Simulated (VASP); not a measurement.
# Ir (R-3m) in VASP: notebook

The runs below take Ir through single point, with PBE.

Everything below comes from runs of VASP 6.6.1. Logs are shortened: lines on timing, memory, paths and dates and some standing lists are left out, and cuts for length are marked.

**1. The crystal as given**

The structure is trigonal, space group R-3m (No. 166). Conventional cell: a = 2.708 Å, b = 2.708 Å, c = 6.745 Å, α = 90.00°, β = 90.00°, γ = 120.00°. Ir (site symmetry -3m) has 12 Ir at 2.71 to 2.74 Å as nearest neighbours.

The cell was built by a generator and needn't be a form met in nature.

**2. Single point, PBE**

The input, INCAR:

```
SYSTEM = Ir
PREC = Accurate ; ENCUT = 520
EDIFF = 1E-6 ; ISMEAR = -1
SIGMA = 0.1 ; LREAL = .False.
LASPH = .True. ; NELM = 60
ALGO = Normal ; ISIF = 2
LWAVE = .False. ; LCHARG = .True.
GGA = PE ; LELF = .True.
LVHAR = .True. ; NBANDS = 20
```

The input, KPOINTS:

```
Automatic mesh
0
Gamma
  18 18 5
  0 0 0
```

The input, POSCAR:

```
Ir
1.0
    2.7080000000      0.0000000000      0.0000000000
   -1.3540000000      2.3451967934      0.0000000000
    0.0000000000      0.0000000000      6.7452440359
Ir
3
Direct
    0.0000000000      0.0000000000      0.0000000000
    0.3333333333      0.6666666667      0.3333333333
    0.6666666667      0.3333333333      0.6666666667
```

Potentials or basis: VASP PAW PBE potentials, release 64 (Ir).

Launch:

```bash
> cat potpaw_PBE.64/Ir/POTCAR > POTCAR
> mpirun -np 1 vasp_std > vasp.out
```

OUTCAR:

```text
SYSTEM = Ir
   PREC = Accurate
   ENCUT = 520
   EDIFF = 1E-6
   ISMEAR = -1
   LREAL = .False.
   LASPH = .True.
   NELM = 60
   ISIF = 2
   GGA = PE

 ion  position               nearest neighbor table
   1  0.000  0.000  0.000-   2 2.74   3 2.74   2 2.74   3 2.74   3 2.74   2 2.74
   2  0.333  0.667  0.333-   1 2.74   1 2.74   1 2.74   3 2.74   3 2.74   3 2.74
   3  0.667  0.333  0.667-   1 2.74   1 2.74   1 2.74   2 2.74   2 2.74   2 2.74

  LATTYP: Found a hexagonal cell.
 ALAT       =     2.7080000000
 C/A-ratio  =     2.4908582112

  Lattice vectors:

 A1 = (   2.7080000000,   0.0000000000,   0.0000000000)
 A2 = (  -1.3540000000,   2.3451967934,   0.0000000000)
 A3 = (   0.0000000000,   0.0000000000,   6.7452440359)

Analysis of symmetry for initial positions (statically):
=====================================================================
 Subroutine PRICEL returns following result:

  LATTYP: Found a trigonal (rhomboedric) cell.
 ALAT       =     2.7385744282
 COS(alpha) =     0.5111020376

  Lattice vectors:

 A1 = (   1.3539999999,  -0.7817322644,   2.2484146784)
 A2 = (  -0.0000000001,   1.5634645290,   2.2484146784)
 A3 = (  -1.3539999997,  -0.7817322646,   2.2484146791)

   3 primitive cells build up your supercell.

 Routine SETGRP: Setting up the symmetry group for a
 hexagonal supercell.

 Subroutine GETGRP returns: Found 12 space group operations
 (whereof 12 operations were pure point group operations)
 out of a pool of 24 trial point group operations.

The static configuration has the point symmetry D_3d.

Analysis of symmetry for dynamics (positions and initial velocities):
=====================================================================
 Subroutine PRICEL returns following result:

  LATTYP: Found a trigonal (rhomboedric) cell.
 ALAT       =     2.7385744282
 COS(alpha) =     0.5111020376

  Lattice vectors:

 A1 = (   1.3539999999,  -0.7817322644,   2.2484146784)
 A2 = (  -0.0000000001,   1.5634645290,   2.2484146784)
 A3 = (  -1.3539999997,  -0.7817322646,   2.2484146791)

   3 primitive cells build up your supercell.

 Routine SETGRP: Setting up the symmetry group for a
 hexagonal supercell.

 Subroutine GETGRP returns: Found 12 space group operations
 (whereof 12 operations were pure point group operations)
 out of a pool of 24 trial point group operations.

The dynamic configuration has the point symmetry D_3d.

 Subroutine INISYM returns: Found 12 space group operations
 (whereof 12 operations are pure point group operations),
 and found     3 'primitive' translations

----------------------------------------------------------------------------------------

                                     Primitive cell

  volume of cell :      14.2792

  direct lattice vectors                    reciprocal lattice vectors
     1.354000000 -0.781732264  2.248414678     0.369276219 -0.213201724  0.148252605
    -0.000000000  1.563464529  2.248414678    -0.000000000  0.426403448  0.148252605
    -1.354000000 -0.781732265  2.248414679    -0.369276219 -0.213201724  0.148252605

  length of vectors
     2.738574428  2.738574428  2.738574429     0.451440733  0.451440733  0.451440733

  position of ions in fractional coordinates (direct lattice)
     0.000000000  0.000000000  0.000000000

  ion indices of the primitive-cell ions
   primitive index   ion index
                 1           1

----------------------------------------------------------------------------------------

 KPOINTS: Automatic mesh

Automatic generation of k-mesh.
 Grid dimensions read from file:
 generate k-points for:   18   18    5

 Generating k-lattice:

  Cartesian coordinates                     Fractional coordinates (reciprocal lattice)
     0.020515345  0.011844540  0.000000000     0.055555556  0.000000000  0.000000000
     0.000000000  0.023689080  0.000000000     0.000000000  0.055555556  0.000000000
     0.000000000  0.000000000  0.029650521     0.000000000  0.000000000  0.200000000

  Length of vectors
     0.023689080  0.023689080  0.029650521

  Shift w.r.t. Gamma in fractional coordinates (k-lattice)
     0.000000000  0.000000000  0.000000000

 Subroutine IBZKPT returns following result:
 ===========================================

 Found    165 irreducible k-points:

 Following reciprocal coordinates:
            Coordinates               Weight
  0.000000  0.000000  0.000000      1.000000
  0.055556  0.000000  0.000000      6.000000
  0.111111  0.000000  0.000000      6.000000
  0.166667  0.000000  0.000000      6.000000
  0.222222  0.000000  0.000000      6.000000
  0.277778  0.000000  0.000000      6.000000
[... 16 lines left out ...]
  0.333333  0.111111  0.000000     12.000000
  0.388889  0.111111  0.000000     12.000000
 [... further k-points ...]
   k-points           NKPTS =    165   k-points in BZ     NKDIM =    165   number of bands    NBANDS=     20
   number of dos      NEDOS =    301   number of ions     NIONS =      3
   total plane-waves  NPLWV =  20000
   dimension x,y,z NGX =    20 NGY =   20 NGZ =   50
   dimension x,y,z NGXF=    40 NGYF=   40 NGZF=  100
   ions per type =               3
   NGX,Y,Z   is equivalent  to a cutoff of  12.28, 12.28, 12.32 a.u.
   NGXF,Y,Z  is equivalent  to a cutoff of  24.56, 24.56, 24.65 a.u.
 SYSTEM =  Ir
   PREC   = accura    normal or accurate (medium, high low for compatibility)
   ISTART =      0    job   : 0-new  1-cont  2-samecut
   ICHARG =      2    charge: 1-file 2-atom 10-const
   ISPIN  =      1    spin polarized calculation?
   LNONCOLLINEAR =      F non collinear calculations
   LSORBIT =      F    spin-orbit coupling
   LASPH  =      T    aspherical Exc in radial PAW
   ENCUT  =  520.0 eV  38.22 Ry    6.18 a.u.   5.04  5.04 12.54*2*pi/ulx,y,z
   NELM   =     60;   NELMIN=  2; NELMDL= -5     # of ELM steps
   EDIFF  = 0.1E-05   stopping-criterion for ELM
   LREAL  =      F    real-space projection
   EDIFFG = 0.1E-04   stopping-criterion for IOM
   NSW    =      0    number of steps for IOM
   IBRION =     -1    ionic relax: 0-MD 1-quasi-New 2-CG
   NFREE  =      0    steps in history (QN), initial steepest desc. (CG)
   ISIF   =      2    stress and relaxation
   ISYM   =      2    0-nonsym 1-usesym 2-fastsym
   POTIM  = 0.5000    time-step for ionic-motion
   TEBEG  =    0.0;   TEEND  =   0.0 temperature during run
   PSTRESS=    0.0 pullay stress
   NELECT =      27.0000    total number of electrons
   NUPDOWN=      -1.0000    fix difference up-down
   EMIN   =  10.00;   EMAX   =-10.00  energy-range for DOS
   EFERMI =   0.00;   METHOD = LEGACY
   ISMEAR =    -1;   SIGMA  =   0.10  broadening in eV -4-tet -1-fermi 0-gaus
   EFERMI_NEDOS =   21; number of points for ismear=-14 and -15
   IALGO  =     38    algorithm
   IMIX   =      4    mixing-type and parameters
     AMIX     =   0.40;   BMIX     =  1.00
     AMIX_MAG =   1.60;   BMIX_MAG =  1.00
  volume/ion in A,a.u.               =      14.28        96.36
  Fermi-wavevector in a.u.,A,eV,Ry     =   1.403635  2.652486 26.806082  1.970191
  Thomas-Fermi vector in A             =   2.526277
   LORBIT       =      0    0 simple, 1 ext, 2 COOP (PROOUT), +10 PAW based schemes
   GGA     = PE    functional components
   LHFCALC =     F    Hartree Fock is set to
   AEXX    =    0.0000 exact exchange contribution
   IVDW    =     0    specifies the selected vdW correction
   LEPSILON=     F    determine dielectric tensor
   LRPA    =     F    only Hartree local field effects (RPA)
 non-spin polarized calculation
  energy-cutoff  :      520.00
  volume of cell :       42.84
 maximum number of plane-waves:      1173
   NGX = 11   NGY = 11   NGZ = 25

 number of electron      27.0000000 magnetization

 Free energy of the ion-electron system (eV)
  ---------------------------------------------------
  ext. energy  EPLUGINS =         0.00000000
  ---------------------------------------------------
  free energy    TOTEN  =       -26.57080524 eV

  energy without entropy =      -26.47966389  energy(sigma->0) =      -26.52523456

 E-fermi :  10.2332     XC(G=0): -13.9325

 val. band max:       10.2284884135   @ k =  -0.0556   0.3889   0.4000
 cond. band min:      10.2375009394   @ k =   0.2778   0.1111   0.0000
 fundamental gap:      0.0090125260
 Fermi energy:        10.2332474360

 k-point     1 :       0.0000    0.0000    0.0000
  band No.  band energies     occupation
      1      -0.7738      2.00000
      2       2.0263      2.00000
      3       2.0263      2.00000
      4       6.2476      2.00000
      5       6.4946      2.00000
      6       6.4946      2.00000
[... 12 lines left out ...]
     19      21.1886      0.00000
     20      21.1886      0.00000

 k-point     2 :       0.0556    0.0000    0.0000
  band No.  band energies     occupation
      1      -0.6506      2.00000
      2       2.1463      2.00000
      3       2.1511      2.00000
      4       6.3023      2.00000
      5       6.4194      2.00000
      6       6.4922      2.00000
[... 12 lines left out ...]
     19      21.2418      0.00000
     20      21.2492      0.00000

 k-point     3 :       0.1111    0.0000    0.0000
  band No.  band energies     occupation
      1      -0.2912      2.00000
      2       2.4736      2.00000
      3       2.5179      2.00000
      4       5.9595      2.00000
      5       6.1059      2.00000
      6       6.2014      2.00000
[... 12 lines left out ...]
     19      21.3569      0.00000
     20      21.4153      0.00000

 k-point     4 :       0.1667    0.0000    0.0000
  band No.  band energies     occupation
      1       0.2720      2.00000
      2       2.8975      2.00000
      3       3.0819      2.00000
      4       5.2802      2.00000
      5       5.6775      2.00000
      6       5.9211      2.00000
[... 429 lines left out ...]
 k-point    23 :       0.3333    0.1111    0.0000
  band No.  band energies     occupation
      1       2.9762      2.00000
      2       3.0961      2.00000
      3       3.5028      2.00000
      4       3.7971      2.00000
      5       5.0263      2.00000
      6       5.7949      2.00000
[... 12 lines left out ...]
     19      17.9885      0.00000
     20      20.5226      0.00000

 k-point    24 :       0.3889    0.1111    0.0000
  band No.  band energies     occupation
      1       2.7760      2.00000
      2       3.2952      2.00000
      3       3.3306      2.00000
      4       3.5899      2.00000
      5       5.1094      2.00000
      6       5.6116      2.00000
[... 12 lines left out ...]
     19      16.9660      0.00000
     20      19.6944      0.00000

 [... further k-points ...]
[... 5 lines left out ...]
  --------------------------------------------------------------------------------------
  -------------------------------------------------------------------------------------
  Total        2.5038194      2.5038194      0.1530266      0.0000000      0.0000000     -0.0000000
  in kB       93.6457260     93.6457260      5.7233726      0.0000000      0.0000000     -0.0000000
  external PRESSURE =      64.3382749 kB  Pullay stress =       0.0000000 kB

 VOLUME and BASIS-vectors are now :
 -----------------------------------------------------------------------------
  energy-cutoff  :      520.00
  volume of cell :       42.84
      direct lattice vectors                 reciprocal lattice vectors
     2.708000000  0.000000000  0.000000000     0.369276219  0.213201724  0.000000000
    -1.354000000  2.345196793  0.000000000     0.000000000  0.426403448  0.000000000
     0.000000000  0.000000000  6.745244036     0.000000000  0.000000000  0.148252605

 POSITION                                       TOTAL-FORCE (eV/Angst)
 -----------------------------------------------------------------------------------
      0.00000      0.00000      0.00000         0.000000     -0.000000     -0.000000
     -0.00000      1.56346      2.24841        -0.000000     -0.000000     -0.000000
      1.35400      0.78173      4.49683         0.000000      0.000000      0.000000
 -----------------------------------------------------------------------------------
    total drift:                               -0.000000      0.000000     -0.000000

  FREE ENERGIE OF THE ION-ELECTRON SYSTEM (eV)
  ---------------------------------------------------
  free  energy   TOTEN  =       -26.5708052377 eV

  energy  without entropy=      -26.4796638900  energy(sigma->0) =      -26.52523456
```

Wall time 60 s (1 thread of Intel Xeon Platinum 8488C (Sapphire Rapids), shared host); peak memory 0.23 GiB.

What came out:

```
Free energy            : -26.5708 eV
Pressure               : 6.4 GPa
Band gap on the k mesh : none (metal or under the smearing width)
```

Spin-orbit coupling is left out, which matters for the levels of Ir.

**3. Single point, PBE**

The input, INCAR:

```
PREC     = Accurate       # precision mode
ENCUT    = 520            # plane-wave cutoff, eV
EDIFF    = 1E-6           # SCF threshold, eV
ISMEAR   = -1             # smearing method
SIGMA    = 0.1            # smearing width, eV
LREAL    = False          # projectors in reciprocal space
LASPH    = True           # aspherical terms in the spheres
NELM     = 60             # most SCF steps
ALGO     = Normal         # electronic algorithm
ISIF     = 2              # what is computed and relaxed
LWAVE    = False          # write WAVECAR
LCHARG   = False          # write CHGCAR
GGA      = PE             # functional
NBANDS   = 20             # bands
```

The input, KPOINTS:

```
Automatic mesh
0
Gamma
  18 18 5
```

POSCAR, as its differences from that of step 2:

```diff
@@ -4,3 +4,3 @@
    -1.3540000000      2.3451967934      0.0000000000
-    0.0000000000      0.0000000000      6.7452440359
+    0.0000000000      0.0000000000      6.7519095066
 Ir
```

Potentials or basis: VASP PAW PBE potentials, release 64 (Ir).

Launch:

```bash
> cat potpaw_PBE.64/Ir/POTCAR > POTCAR
> mpirun -np 1 vasp_std > vasp.out
```

It took 56 s on 1 thread of Intel Xeon Platinum 8488C (Sapphire Rapids), shared host; peak memory 0.23 GiB.

The run converged. Its results:

```yaml
Free_energy: -26.5709 eV
Pressure: 6.1 GPa
Band_gap_on_the_k_mesh: none (metal or under the smearing width)
```

Stress tensor (GPa, compression positive):
```
 9.17  0.00  0.00
 0.00  9.17  0.00
 0.00  0.00 -0.12
```

Levels at points of the mesh, in eV from the Fermi level:
```csv
k point,band 9,band 10,band 11,band 12,band 13,band 14,band 15,band 16,band 17,band 18
"(0.00, 0.00, 0.00)",-3.59,-3.59,-3.52,-3.52,-1.16,-1.16,-0.17,-0.17,-0.17,-0.17
"(0.50, 0.00, 0.00)",-2.88,-2.88,0.85,1.08,1.08,1.46,1.47,1.72,3.17,3.17
```

Spin-orbit coupling is left out, which matters for the levels of Ir.
